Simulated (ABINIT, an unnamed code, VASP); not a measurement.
## Na3Cd (Fm-3m, 4 atoms in the cell) computed with different codes at matched settings

Self-consistent single point.

```xyz
4
Lattice="0.0000 3.8762 3.8762 3.8762 0.0000 3.8762 3.8762 3.8762 0.0000" Properties=species:S:1:pos:R:3 pbc="T T T"
Na     1.9381     1.9381     1.9381
Na     5.8144     5.8144     5.8144
Na     3.8762     3.8762     3.8762
Cd     0.0000     0.0000     0.0000
```

All programs got the same cell, k-point mesh and kind of occupations (in the unnamed code's words: kpoints.mp_grid.grid = 10 10 10; scf.occupations.method = fermi_dirac; scf.occupations.width = 0.1 eV); potentials, basis and cutoffs are each program's usual ones.

```csv
code,model,pressure (GPa),cutoff
ABINIT,"LDA (PW92), PAW (JTH v2.0 LDA PAW)",-1.64,60 Ry
unnamed code,"LDA (PW92), PAW files made with PBE",-1.28,420 eV
VASP,"LDA (PZ), VASP's LDA PAW potentials (set 64)",-1.34,300 eV
```

The spread over the programs that give each value: pressure within 0.36 GPa.

The starting cell comes from a database of computed structures (which also holds hypothetical and non-ambient phases and stackings), without a prior relaxation at this level.

Question: Why do the programs differ, and what cannot be compared?

Answer: Differences of this kind can come from the potentials, where these differ, and from what each basis and cutoff leave unconverged. The valence holds different numbers of electrons (ABINIT 39, the unnamed code 47, VASP 33). The zero of total energies and Fermi levels follows the potentials and each program's conventions, so they are not compared here. The unnamed code's pressure is given at a fixed set of plane waves, as the other plane-wave codes print theirs. The same LDA comes in different parametrisations, which differ slightly.

ABINIT's pressure stands apart from the other two. Its run warned that the density fell below zero at some points and was reset there to a tiny positive value, which may affect the pressure; this was not tested. VASP's run is marked for a possible Pulay error in its stress at this cutoff; no cutoff test was made.

Left out of this page: Quantum ESPRESSO, GPAW, CP2K and SIESTA (not drawn, or without a comparable value); FLEUR (with a known weakness of the program).

Keys are those of the unnamed code.
